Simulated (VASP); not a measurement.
The system is Mg2TeS.

```
S Mg Te
1.0
     4.29968    0.00000    0.00000
     0.00000    4.29968    0.00000
     0.00000    0.00000    6.00792
S Mg Te
1 2 1
Direct
  0.00000 0.00000 0.00000
  0.00000 0.50000 0.78554
  0.50000 0.00000 0.21446
  0.50000 0.50000 0.50000
```

The cell was built by a generator and needn't be a form met in nature.

Base run:

* Program: VASP 6.6.1
* Functional: PBE
* Potentials or basis: VASP PAW PBE potentials, release 64 (S, Mg, Te)
* Cutoff: 520 eV
* k mesh: 4 × 4 × 4
* Occupations: gaussian, width 0.01 eV
* Spin: no spin polarisation

Its results: band gap on the k mesh 1.70 eV, indirect (least direct gap 1.78 eV); pressure 0.8 GPa; largest force 0.027 eV/Å.

The run is repeated on the same cell with these changes: functional from PBE to HSE06; k mesh from 4 × 4 × 4 to 4 × 4 × 2. What comes out?

Band gap on the k mesh 2.49 eV, indirect (least direct gap 2.58 eV); pressure -0.2 GPa; largest force 0.024 eV/Å.

Several settings changed at once, so the effect can't be laid on one alone.

Caveats: some runs use coarse meshes; spin-orbit coupling is left out, which moves the levels of the heavy elements; the PAW data sets were made with another functional, which shifts forces and pressure a little (some runs).

A k mesh can miss the band edges.

Not every run made on this cell is shown here.

Wall times with 4 atoms in the input: PBE single point, 20 s; HSE06 single point, 4.1 min. They ran on one MPI rank of Intel Xeon Platinum 8488C (Sapphire Rapids). Launch command: `mpirun -np 1 vasp_std > vasp.out`. Each time covers all that its run computed. The hosts were shared, so the times are rough.
